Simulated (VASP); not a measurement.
Consider the following.

```
CELL_PARAMETERS angstrom
     11.56740     0.00000     0.00000
      0.00000    11.56740     0.00000
      0.00000     0.00000    11.56740
ATOMIC_POSITIONS crystal
  Ge 0.50000 0.00000 0.00000
  Ge 0.62500 0.12500 0.12500
  Ge 0.75000 0.25000 0.00000
  Ge 0.87500 0.37500 0.12500
  Ge 0.75000 0.00000 0.25000
  Ge 0.87500 0.12500 0.37500
  Ge 0.00000 0.00000 0.00000
  Ge 0.12500 0.12500 0.12500
  Ge 0.25000 0.25000 0.00000
  Ge 0.37401 0.37355 0.12512
  Ge 0.50000 0.50000 0.00000
  Ge 0.62500 0.62500 0.12500
  Ge 0.75000 0.75000 0.00000
  Ge 0.87500 0.87500 0.12500
  Ge 0.25000 0.00000 0.25000
  Ge 0.37125 0.12086 0.37193
  Ge 0.49785 0.24619 0.25377
  Ge 0.62541 0.37913 0.37851
  Ge 0.75000 0.50000 0.25000
  Ge 0.87500 0.62500 0.37500
  Ge 0.50000 0.00000 0.50000
  Ge 0.62500 0.12500 0.62500
  Ge 0.75000 0.25000 0.50000
  Ge 0.87500 0.37500 0.62500
  Ge 0.75000 0.00000 0.75000
  Ge 0.87500 0.12500 0.87500
  Ge 0.00000 0.50000 0.00000
  Ge 0.12500 0.62500 0.12500
  Ge 0.25000 0.75000 0.00000
  Ge 0.37500 0.87500 0.12500
  Ge 0.00000 0.25000 0.25000
  Ge 0.12604 0.37293 0.37655
  Ge 0.24725 0.50198 0.25104
  Ge 0.37594 0.62669 0.37536
  Ge 0.50000 0.75000 0.25000
  Ge 0.62500 0.87500 0.37500
  Ge 0.00000 0.00000 0.50000
  Ge 0.12500 0.12500 0.62500
  Ge 0.25351 0.24929 0.50046
  Ge 0.37607 0.37914 0.62646
  Ge 0.49953 0.49756 0.50341
  Ge 0.62500 0.62500 0.62500
  Ge 0.75000 0.75000 0.50000
  Ge 0.87500 0.87500 0.62500
  Ge 0.25000 0.00000 0.75000
  Ge 0.37500 0.12500 0.87500
  Ge 0.50000 0.25000 0.75000
  Ge 0.62500 0.37500 0.87500
  Ge 0.75000 0.50000 0.75000
  Ge 0.87500 0.62500 0.87500
  Ge 0.00000 0.75000 0.25000
  Ge 0.12500 0.87500 0.37500
  Ge 0.00000 0.50000 0.50000
  Ge 0.12500 0.62500 0.62500
  Ge 0.25000 0.75000 0.50000
  Ge 0.37500 0.87500 0.62500
  Ge 0.00000 0.25000 0.75000
  Ge 0.12500 0.37500 0.87500
  Ge 0.25000 0.50000 0.75000
  Ge 0.37500 0.62500 0.87500
  Ge 0.50000 0.75000 0.75000
  Ge 0.62500 0.87500 0.87500
  Ge 0.00000 0.75000 0.75000
  Ge 0.12500 0.87500 0.87500
  Cu 0.37608 0.37745 0.37539
```
Cell charge -1.

These are PBE GGA, VASP's PBE PAW potentials (set 64) (plane waves; VASP) values and carry that method's errors. Numerical set-up: PREC = Normal, LREAL = Auto, ISYM = 0, NELECT = 268.0, EDIFF = 1E-5, 400 eV cut-off, 1×1×1 Γ-centred mesh, Gaussian smearing of 0.050 eV, potentials Ge Cu.

The cell is charged, with a uniform compensating background. The supercell is sampled at Γ alone, which is coarse: total energies, pressure and levels can be off, energies of defects by several tenths of an eV.

Question: The ions are relaxed. Which structure does the run end with?

Answer: 
```
CELL_PARAMETERS angstrom
     11.56740     0.00000     0.00000
      0.00000    11.56740     0.00000
      0.00000     0.00000    11.56740
ATOMIC_POSITIONS crystal
  Ge 0.49744 0.99497 0.00059
  Ge 0.62945 0.11953 0.12117
  Ge 0.74999 0.24718 0.99963
  Ge 0.87340 0.37469 0.12369
  Ge 0.75006 0.99514 0.25351
  Ge 0.87544 0.12407 0.37443
  Ge 0.00003 0.99923 0.00101
  Ge 0.12598 0.12550 0.12405
  Ge 0.24823 0.24839 0.00067
  Ge 0.37519 0.37480 0.12418
  Ge 0.49966 0.49969 0.00259
  Ge 0.62733 0.62718 0.12250
  Ge 0.75049 0.75113 0.00003
  Ge 0.87629 0.87644 0.12449
  Ge 0.24803 0.99832 0.25106
  Ge 0.37558 0.12399 0.37476
  Ge 0.50151 0.24014 0.24850
  Ge 0.62561 0.37483 0.37482
  Ge 0.74725 0.49981 0.25021
  Ge 0.87340 0.62630 0.37550
  Ge 0.49960 0.99865 0.50273
  Ge 0.62720 0.12491 0.62493
  Ge 0.74927 0.24849 0.50188
  Ge 0.87521 0.37605 0.62647
  Ge 0.75051 0.99904 0.75140
  Ge 0.87720 0.12544 0.87412
  Ge 0.99511 0.49789 0.00008
  Ge 0.12025 0.62937 0.12098
  Ge 0.24756 0.75073 0.99983
  Ge 0.37465 0.87365 0.12498
  Ge 0.99768 0.24763 0.24964
  Ge 0.12199 0.37641 0.37346
  Ge 0.24065 0.50116 0.24852
  Ge 0.37502 0.62507 0.37512
  Ge 0.49996 0.74674 0.25063
  Ge 0.62524 0.87381 0.37603
  Ge 0.99927 0.99942 0.50215
  Ge 0.12736 0.12801 0.62249
  Ge 0.25120 0.25324 0.49750
  Ge 0.37551 0.37547 0.62691
  Ge 0.50113 0.50074 0.50940
  Ge 0.62896 0.62869 0.63009
  Ge 0.75005 0.75046 0.50315
  Ge 0.87714 0.87659 0.62475
  Ge 0.24839 0.99979 0.75075
  Ge 0.37612 0.12373 0.87495
  Ge 0.49977 0.24706 0.75145
  Ge 0.62531 0.37415 0.87602
  Ge 0.75002 0.49749 0.75540
  Ge 0.87593 0.62677 0.87437
  Ge 0.99546 0.75029 0.25295
  Ge 0.12404 0.87541 0.37477
  Ge 0.99753 0.50012 0.50223
  Ge 0.12545 0.62606 0.62459
  Ge 0.24849 0.74891 0.50189
  Ge 0.37578 0.87550 0.62621
  Ge 0.99899 0.24822 0.75098
  Ge 0.12349 0.37604 0.87462
  Ge 0.24770 0.49958 0.75192
  Ge 0.37437 0.62595 0.87621
  Ge 0.49746 0.74999 0.75474
  Ge 0.62605 0.87613 0.87409
  Ge 0.99981 0.74972 0.75103
  Ge 0.12592 0.87705 0.87331
  Cu 0.39877 0.39784 0.35088
```
Cell charge -1.

Question: How much energy does the relaxation gain?

Answer: The energy (σ→0) changes by -3.9 meV/atom, in 35 ionic steps.

The cell is a supercell with a defect, built from Ge (diamond): Cu_i, charge -1. The copper starts near a tetrahedral interstitial site, with the atoms around it slightly displaced. Interstitial copper is a donor in germanium, so the extra electrons probably sit in the host's conduction states and not on the defect. The copper's off-centre place may depend on this and on the Γ-only sampling. The run is not spin-polarised, so no state with unpaired spins was tried.
